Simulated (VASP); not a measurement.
# TiAs (Pm-3m) in VASP: further runs

TiAs is run at these levels: PBE; tasks: single point.

Program: VASP 6.6.1. These are calculated values, not measurements. Logs are shortened: lines on timing, memory, paths and dates and some standing lists are left out, and cuts for length are marked.

### Step 1. The cell of the first run

Symmetry: Pm-3m, No. 221, cubic system. Conventional cell: a = 3.216 Å, b = 3.216 Å, c = 3.216 Å, α = 90.00°, β = 90.00°, γ = 90.00°. Ti (site symmetry m-3m) has 8 As at 2.78 Å and 6 Ti at 3.22 Å within 3.7 Å. As (site symmetry m-3m) has 8 Ti at 2.78 Å and 6 As at 3.22 Å within 3.7 Å.

### Step 2. Single point, PBE

INCAR reads:

```
SYSTEM = TiAs
PREC = Accurate
ENCUT = 500
EDIFF = 1E-6
ISMEAR = -1
SIGMA = 0.05
LREAL = .False.
LASPH = .True.
NELM = 120
ALGO = Normal
ISIF = 2
LWAVE = .False.
LCHARG = .False.
GGA = PE
NBANDS = 16
GGA_COMPAT = .False.
```

KPOINTS reads:

```
regular mesh
0
Gamma
  8 8 8
  0 0 0
```

POSCAR reads:

```
TiAs
1.0
    3.2157669742      0.0000000000      0.0000000000
    0.0000000000      3.2157669742      0.0000000000
    0.0000000000      0.0000000000      3.2157669742
Ti As
1 1
Direct
    0.5000000000      0.5000000000      0.5000000000
    0.0000000000      0.0000000000      0.0000000000
```

Potentials or basis: VASP PAW PBE potentials, release 64 (Ti_sv, As).

The run is started by

```
> cat potpaw_PBE.64/Ti_sv/POTCAR potpaw_PBE.64/As/POTCAR > POTCAR
> mpirun -np 1 vasp_std > vasp.out
```

OUTCAR:

```text
SYSTEM = TiAs
   PREC = Accurate
   ENCUT = 500
   EDIFF = 1E-6
   ISMEAR = -1
   LREAL = .False.
   LASPH = .True.
   NELM = 120
   ISIF = 2
   GGA = PE

 ion  position               nearest neighbor table
   1  0.500  0.500  0.500-   2 2.78   2 2.78   2 2.78   2 2.78   2 2.78   2 2.78   2 2.78   2 2.78

   2  0.000  0.000  0.000-   1 2.78   1 2.78   1 2.78   1 2.78   1 2.78   1 2.78   1 2.78   1 2.78

  LATTYP: Found a simple cubic cell.
 ALAT       =     3.2157669742

  Lattice vectors:

 A1 = (   3.2157669742,   0.0000000000,   0.0000000000)
 A2 = (   0.0000000000,   3.2157669742,   0.0000000000)
 A3 = (   0.0000000000,   0.0000000000,   3.2157669742)

Analysis of symmetry for initial positions (statically):
=====================================================================
 Subroutine PRICEL returns:
 Original cell was already a primitive cell.

 Routine SETGRP: Setting up the symmetry group for a
 simple cubic supercell.

 Subroutine GETGRP returns: Found 48 space group operations
 (whereof 48 operations were pure point group operations)
 out of a pool of 48 trial point group operations.

The static configuration has the point symmetry O_h .

Analysis of symmetry for dynamics (positions and initial velocities):
=====================================================================
 Subroutine PRICEL returns:
 Original cell was already a primitive cell.

 Routine SETGRP: Setting up the symmetry group for a
 simple cubic supercell.

 Subroutine GETGRP returns: Found 48 space group operations
 (whereof 48 operations were pure point group operations)
 out of a pool of 48 trial point group operations.

The dynamic configuration has the point symmetry O_h .

 Subroutine INISYM returns: Found 48 space group operations
 (whereof 48 operations are pure point group operations),
 and found     1 'primitive' translations

----------------------------------------------------------------------------------------

                                     Primitive cell

  volume of cell :      33.2548

  direct lattice vectors                    reciprocal lattice vectors
     3.215766974  0.000000000  0.000000000     0.310967806  0.000000000  0.000000000
     0.000000000  3.215766974  0.000000000     0.000000000  0.310967806  0.000000000
     0.000000000  0.000000000  3.215766974     0.000000000  0.000000000  0.310967806

  length of vectors
     3.215766974  3.215766974  3.215766974     0.310967806  0.310967806  0.310967806

  position of ions in fractional coordinates (direct lattice)
     0.500000000  0.500000000  0.500000000
     0.000000000  0.000000000  0.000000000

  ion indices of the primitive-cell ions
   primitive index   ion index
                 1           1
                 2           2

----------------------------------------------------------------------------------------

 KPOINTS: regular mesh

Automatic generation of k-mesh.
 Grid dimensions read from file:
 generate k-points for:    8    8    8

 Generating k-lattice:

  Cartesian coordinates                     Fractional coordinates (reciprocal lattice)
     0.038870976  0.000000000  0.000000000     0.125000000  0.000000000  0.000000000
     0.000000000  0.038870976  0.000000000     0.000000000  0.125000000  0.000000000
     0.000000000  0.000000000  0.038870976     0.000000000  0.000000000  0.125000000

  Length of vectors
     0.038870976  0.038870976  0.038870976

  Shift w.r.t. Gamma in fractional coordinates (k-lattice)
     0.000000000  0.000000000  0.000000000

 Subroutine IBZKPT returns following result:
 ===========================================

 Found     35 irreducible k-points:

 Following reciprocal coordinates:
            Coordinates               Weight
  0.000000  0.000000  0.000000      1.000000
  0.125000  0.000000  0.000000      6.000000
  0.250000  0.000000  0.000000      6.000000
  0.375000  0.000000  0.000000      6.000000
  0.500000  0.000000  0.000000      3.000000
  0.125000  0.125000  0.000000     12.000000
[... 16 lines left out ...]
  0.375000  0.375000  0.125000     24.000000
  0.500000  0.375000  0.125000     24.000000
 [... further k-points ...]
   k-points           NKPTS =     35   k-points in BZ     NKDIM =     35   number of bands    NBANDS=     16
   number of dos      NEDOS =    301   number of ions     NIONS =      2
   total plane-waves  NPLWV =  13824
   dimension x,y,z NGX =    24 NGY =   24 NGZ =   24
   dimension x,y,z NGXF=    48 NGYF=   48 NGZF=   48
   ions per type =               1   1
   NGX,Y,Z   is equivalent  to a cutoff of  12.41, 12.41, 12.41 a.u.
   NGXF,Y,Z  is equivalent  to a cutoff of  24.81, 24.81, 24.81 a.u.
 SYSTEM =  TiAs
   PREC   = accura    normal or accurate (medium, high low for compatibility)
   ISTART =      0    job   : 0-new  1-cont  2-samecut
   ICHARG =      2    charge: 1-file 2-atom 10-const
   ISPIN  =      1    spin polarized calculation?
   LNONCOLLINEAR =      F non collinear calculations
   LSORBIT =      F    spin-orbit coupling
   LASPH  =      T    aspherical Exc in radial PAW
   ENCUT  =  500.0 eV  36.75 Ry    6.06 a.u.   5.86  5.86  5.86*2*pi/ulx,y,z
   NELM   =    120;   NELMIN=  2; NELMDL= -5     # of ELM steps
   EDIFF  = 0.1E-05   stopping-criterion for ELM
   LREAL  =      F    real-space projection
   EDIFFG = 0.1E-04   stopping-criterion for IOM
   NSW    =      0    number of steps for IOM
   IBRION =     -1    ionic relax: 0-MD 1-quasi-New 2-CG
   NFREE  =      0    steps in history (QN), initial steepest desc. (CG)
   ISIF   =      2    stress and relaxation
   ISYM   =      2    0-nonsym 1-usesym 2-fastsym
   POTIM  = 0.5000    time-step for ionic-motion
   TEBEG  =    0.0;   TEEND  =   0.0 temperature during run
   PSTRESS=    0.0 pullay stress
   NELECT =      17.0000    total number of electrons
   NUPDOWN=      -1.0000    fix difference up-down
   EMIN   =  10.00;   EMAX   =-10.00  energy-range for DOS
   EFERMI =   0.00;   METHOD = LEGACY
   ISMEAR =    -1;   SIGMA  =   0.05  broadening in eV -4-tet -1-fermi 0-gaus
   EFERMI_NEDOS =   21; number of points for ismear=-14 and -15
   IALGO  =     38    algorithm
   IMIX   =      4    mixing-type and parameters
     AMIX     =   0.40;   BMIX     =  1.00
     AMIX_MAG =   1.60;   BMIX_MAG =  1.00
  volume/ion in A,a.u.               =      16.63       112.21
  Fermi-wavevector in a.u.,A,eV,Ry     =   1.309001  2.473653 23.313352  1.713483
  Thomas-Fermi vector in A             =   2.439629
   LORBIT       =      0    0 simple, 1 ext, 2 COOP (PROOUT), +10 PAW based schemes
   GGA     = PE    functional components
   LHFCALC =     F    Hartree Fock is set to
   AEXX    =    0.0000 exact exchange contribution
   IVDW    =     0    specifies the selected vdW correction
   LEPSILON=     F    determine dielectric tensor
   LRPA    =     F    only Hartree local field effects (RPA)
 non-spin polarized calculation
  energy-cutoff  :      500.00
  volume of cell :       33.25
 maximum number of plane-waves:       860
 NGX is ok and might be reduce to    24
   NGX = 11   NGY = 11   NGZ = 11

 number of electron      16.9999998 magnetization

 Free energy of the ion-electron system (eV)
  ---------------------------------------------------
  ext. energy  EPLUGINS =         0.00000000
  ---------------------------------------------------
  free energy    TOTEN  =       -13.65324577 eV

  energy without entropy =      -13.63321385  energy(sigma->0) =      -13.64322981

 E-fermi :   8.3100     XC(G=0): -11.5104

 val. band max:        8.2987304452   @ k =   0.5000   0.3750   0.1250
 cond. band min:       8.3357615313   @ k =   0.5000   0.5000   0.2500
 fundamental gap:      0.0370310861
 Fermi energy:         8.3099970828

 k-point     1 :       0.0000    0.0000    0.0000
  band No.  band energies     occupation
      1     -48.6298      2.00000
      2     -24.8351      2.00000
      3     -24.8351      2.00000
      4     -24.8351      2.00000
      5      -4.8613      2.00000
      6       7.1000      2.00000
[... 8 lines left out ...]
     15      17.3439      0.00000
     16      17.3439      0.00000

 k-point     2 :       0.1250    0.0000    0.0000
  band No.  band energies     occupation
      1     -48.6280      2.00000
      2     -24.8579      2.00000
      3     -24.8329      2.00000
      4     -24.8329      2.00000
      5      -4.6641      2.00000
      6       6.2377      2.00000
[... 8 lines left out ...]
     15      17.0633      0.00000
     16      18.1313      0.00000

 k-point     3 :       0.2500    0.0000    0.0000
  band No.  band energies     occupation
      1     -48.6235      2.00000
      2     -24.9125      2.00000
      3     -24.8276      2.00000
      4     -24.8276      2.00000
      5      -4.1122      2.00000
      6       4.3036      2.00000
[... 8 lines left out ...]
     15      16.3657      0.00000
     16      20.3699      0.00000

 k-point     4 :       0.3750    0.0000    0.0000
  band No.  band energies     occupation
      1     -48.6190      2.00000
      2     -24.9666      2.00000
      3     -24.8223      2.00000
      4     -24.8223      2.00000
      5      -3.3762      2.00000
      6       2.5334      2.00000
[... 8 lines left out ...]
     15      15.6448      0.00000
     16      18.8026      0.00000

 k-point     5 :       0.5000    0.0000    0.0000
  band No.  band energies     occupation
      1     -48.6171      2.00000
      2     -24.9889      2.00000
      3     -24.8201      2.00000
      4     -24.8201      2.00000
      5      -2.9609      2.00000
      6       1.7542      2.00000
[... 8 lines left out ...]
     15      15.3387      0.00000
     16      17.8493      0.00000

 k-point     6 :       0.1250    0.1250    0.0000
  band No.  band energies     occupation
      1     -48.6261      2.00000
      2     -24.8569      2.00000
      3     -24.8541      2.00000
      4     -24.8308      2.00000
      5      -4.4734      2.00000
      6       6.2764      2.00000
[... 8 lines left out ...]
     15      17.5473      0.00000
     16      18.2611      0.00000

 k-point     7 :       0.2500    0.1250    0.0000
  band No.  band energies     occupation
      1     -48.6216      2.00000
      2     -24.9097      2.00000
      3     -24.8496      2.00000
      4     -24.8256      2.00000
      5      -3.9416      2.00000
      6       4.4486      2.00000
[... 8 lines left out ...]
     15      17.4714      0.00000
     16      19.0007      0.00000

 k-point     8 :       0.3750    0.1250    0.0000
  band No.  band energies     occupation
      1     -48.6172      2.00000
      2     -24.9633      2.00000
      3     -24.8438      2.00000
      4     -24.8204      2.00000
      5      -3.2392      2.00000
      6       2.7321      2.00000
[... 8 lines left out ...]
     15      17.0046      0.00000
     16      17.4037      0.00000

 k-point     9 :       0.5000    0.1250    0.0000
  band No.  band energies     occupation
      1     -48.6153      2.00000
      2     -24.9853      2.00000
      3     -24.8414      2.00000
      4     -24.8183      2.00000
      5      -2.8490      2.00000
      6       1.9850      2.00000
[... 8 lines left out ...]
     15      15.9904      0.00000
     16      17.4169      0.00000
[... 172 lines left out ...]
 k-point    19 :       0.5000    0.1250    0.1250
  band No.  band energies     occupation
      1     -48.6135      2.00000
      2     -24.9818      2.00000
      3     -24.8407      2.00000
      4     -24.8381      2.00000
      5      -2.7297      2.00000
      6       2.1993      2.00000
[... 8 lines left out ...]
     15      17.0469      0.00000
     16      17.3974      0.00000

 k-point    20 :       0.2500    0.2500    0.1250
  band No.  band energies     occupation
      1     -48.6154      2.00000
      2     -24.9027      2.00000
      3     -24.8971      2.00000
      4     -24.8420      2.00000
      5      -3.3122      2.00000
      6       4.8292      2.00000
[... 8 lines left out ...]
     15      18.2223      0.00000
     16      18.9899      0.00000

 k-point    21 :       0.3750    0.2500    0.1250
  band No.  band energies     occupation
      1     -48.6110      2.00000
      2     -24.9519      2.00000
      3     -24.8930      2.00000
      4     -24.8367      2.00000
      5      -2.7204      2.00000
      6       3.4323      2.00000
[... 8 lines left out ...]
     15      17.5445      0.00000
     16      18.2434      0.00000

 k-point    22 :       0.5000    0.2500    0.1250
  band No.  band energies     occupation
      1     -48.6091      2.00000
      2     -24.9733      2.00000
      3     -24.8902      2.00000
      4     -24.8345      2.00000
      5      -2.4067      2.00000
      6       2.7888      2.00000
[... 8 lines left out ...]
     15      17.3968      0.00000
     16      17.5747      0.00000

 k-point    23 :       0.3750    0.3750    0.1250
  band No.  band energies     occupation
      1     -48.6066      2.00000
      2     -24.9452      2.00000
      3     -24.9424      2.00000
      4     -24.8318      2.00000
      5      -2.2506      2.00000
      6       3.9293      2.00000
[... 8 lines left out ...]
     15      17.5067      0.00000
     16      18.6185      0.00000

 k-point    24 :       0.5000    0.3750    0.1250
  band No.  band energies     occupation
      1     -48.6048      2.00000
      2     -24.9647      2.00000
      3     -24.9404      2.00000
      4     -24.8297      2.00000
      5      -2.0131      2.00000
      6       3.5543      2.00000
[... 8 lines left out ...]
     15      17.8748      0.00000
     16      17.9343      0.00000

 [... further k-points ...]

------------------------ aborting loop because EDIFF is reached ----------------------------------------

  FORCE on cell =-STRESS in cart. coord.  units (eV):
  Direction    XX          YY          ZZ          XY          YZ          ZX
  --------------------------------------------------------------------------------------
  -------------------------------------------------------------------------------------
  Total       -0.4736282     -0.4736282     -0.4736282      0.0000000      0.0000000     -0.0000000
  in kB      -22.8188842    -22.8188842    -22.8188842      0.0000000      0.0000000     -0.0000000
  external PRESSURE =     -22.8188842 kB  Pullay stress =       0.0000000 kB

 VOLUME and BASIS-vectors are now :
 -----------------------------------------------------------------------------
  energy-cutoff  :      500.00
  volume of cell :       33.25
      direct lattice vectors                 reciprocal lattice vectors
     3.215766974  0.000000000  0.000000000     0.310967806  0.000000000  0.000000000
     0.000000000  3.215766974  0.000000000     0.000000000  0.310967806  0.000000000
     0.000000000  0.000000000  3.215766974     0.000000000  0.000000000  0.310967806

 POSITION                                       TOTAL-FORCE (eV/Angst)
 -----------------------------------------------------------------------------------
      1.60788      1.60788      1.60788         0.000000      0.000000      0.000000
      0.00000      0.00000      0.00000         0.000000      0.000000      0.000000
 -----------------------------------------------------------------------------------
    total drift:                                0.000000      0.000000     -0.000000

  FREE ENERGIE OF THE ION-ELECTRON SYSTEM (eV)
  ---------------------------------------------------
  free  energy   TOTEN  =       -13.6532457688 eV

  energy  without entropy=      -13.6332138474  energy(sigma->0) =      -13.64322981
```

Wall time 29 s (1 thread of Intel Xeon 8259CL, shared host); peak memory 0.15 GiB.

Results:

- Free energy: -13.6532 eV
- Pressure: -2.3 GPa

Levels at points of the mesh, in eV from the Fermi level:
```csv
k point,band 5,band 6,band 7,band 8,band 9,band 10,band 11,band 12
"(0.00, 0.00, 0.00)",-13.17,-1.21,-1.21,0.72,0.72,0.72,1.79,1.79
"(0.50, 0.00, 0.00)",-11.27,-6.56,-0.96,-0.96,-0.46,1.94,2.63,5.37
"(0.50, 0.50, 0.00)",-10.32,-4.27,-4.27,-1.25,0.80,0.80,2.06,2.64
"(0.50, 0.50, 0.50)",-8.34,-4.68,-4.68,-4.68,2.70,2.70,3.14,3.14
```

### Step 3. Single point, PBE

This run uses another cell than the first one, of 16.95 Å³/atom, 1.020 times its volume.

INCAR reads:

```
PREC = Accurate ; ENCUT = 500
EDIFF = 1E-6 ; ISMEAR = -1
SIGMA = 0.05 ; LREAL = F
LASPH = T ; NELM = 120
ALGO = Normal ; ISIF = 2
LWAVE = F ; LCHARG = T
GGA = PE ; LELF = T
LVHAR = T ; NBANDS = 16
GGA_COMPAT = F
```

KPOINTS reads:

```
Automatic mesh
0
Gamma
  8 8 8
```

POSCAR reads:

```
TiAs
1.0
    3.2366491630      0.0000000000      0.0000000000
    0.0000000000      3.2366491630      0.0000000000
    0.0000000000      0.0000000000      3.2366491630
Ti As
1 1
Direct
    0.5000000000      0.5000000000      0.5000000000
    0.0000000000      0.0000000000      0.0000000000
```

Potentials or basis: VASP PAW PBE potentials, release 64 (Ti_sv, As).

The run is started by

```
> cat potpaw_PBE.64/Ti_sv/POTCAR potpaw_PBE.64/As/POTCAR > POTCAR
> mpirun -np 1 vasp_std > vasp.out
```

It took 25 s on 1 thread of Intel Xeon 8259CL, shared host; peak memory 0.14 GiB.

The run converged. Its results:

```
Free energy : -13.6402 eV
Pressure    : -4.3 GPa
```

Levels at points of the mesh, in eV from the Fermi level:
| k point | band 5 | band 6 | band 7 | band 8 | band 9 | band 10 | band 11 | band 12 |
| --- | --- | --- | --- | --- | --- | --- | --- | --- |
| (0.00, 0.00, 0.00) | -13.05 | -1.17 | -1.17 | 0.69 | 0.69 | 0.69 | 1.74 | 1.74 |
| (0.50, 0.00, 0.00) | -11.20 | -6.45 | -0.94 | -0.94 | -0.44 | 1.89 | 2.55 | 5.23 |
| (0.50, 0.50, 0.00) | -10.26 | -4.20 | -4.20 | -1.22 | 0.79 | 0.79 | 1.97 | 2.56 |
| (0.50, 0.50, 0.50) | -8.37 | -4.58 | -4.58 | -4.58 | 2.62 | 2.62 | 3.10 | 3.10 |

### Step 4. Single point, PBE

This run uses another cell than the first one, of 17.28 Å³/atom, 1.039 times its volume.

INCAR reads:

```
SYSTEM = TiAs
PREC = Accurate
ENCUT = 500
EDIFF = 1E-6
ISMEAR = -1
SIGMA = 0.05
LREAL = .FALSE.
LASPH = .TRUE.
NELM = 120
ALGO = Normal
ISIF = 2
LWAVE = .FALSE.
LCHARG = .TRUE.
GGA = PE
LELF = .TRUE.
LVHAR = .TRUE.
NBANDS = 16
GGA_COMPAT = .FALSE.
```

KPOINTS reads:

```
Automatic mesh
0
G
  8 8 8
  0 0 0
```

POSCAR reads:

```
TiAs
1.0
    3.2572653186      0.0000000000      0.0000000000
    0.0000000000      3.2572653186      0.0000000000
    0.0000000000      0.0000000000      3.2572653186
Ti As
1 1
Direct
    0.5000000000      0.5000000000      0.5000000000
    0.0000000000      0.0000000000      0.0000000000
```

The run is started by

```
> cat potpaw_PBE.64/Ti_sv/POTCAR potpaw_PBE.64/As/POTCAR > POTCAR
> mpirun -np 1 vasp_std > vasp.out
```

Run time: 36 s. Hardware: 1 thread of Intel Xeon 8259CL, shared host; peak memory 0.15 GiB.

The run converged. Its results:

```
Free energy : -13.6194 eV
Pressure    : -6.1 GPa
```

Levels at points of the mesh, in eV from the Fermi level:
```tsv
k point	band 6	band 7	band 8	band 9	band 10	band 11
(0.00, 0.00, 0.00)	-1.12	-1.12	0.66	0.66	0.66	1.70
(0.50, 0.00, 0.00)	-6.35	-0.93	-0.93	-0.42	1.84	2.48
(0.50, 0.50, 0.00)	-4.14	-4.14	-1.19	0.77	0.77	1.88
(0.50, 0.50, 0.50)	-4.48	-4.48	-4.48	2.55	2.55	3.06
```

### Step 5. The runs side by side

| cell | gap on the mesh (eV) | pressure (GPa) |
| --- | --- | --- |
| a = 3.216 Å, 2 atoms | none | -2.3 |
| a = 3.237 Å, 2 atoms | none | -4.3 |
| a = 3.257 Å, 2 atoms | none | -6.1 |

Alike in all rows: task single point; level PBE; potentials or basis VASP PAW PBE potentials, release 64 (Ti_sv, As); no spin polarisation; k mesh 8 × 8 × 8; cutoff (eV) 500; smearing fermi-dirac 0.05 eV.

Total energies depend on the potentials used, so only differences within one code and one set of settings carry meaning.
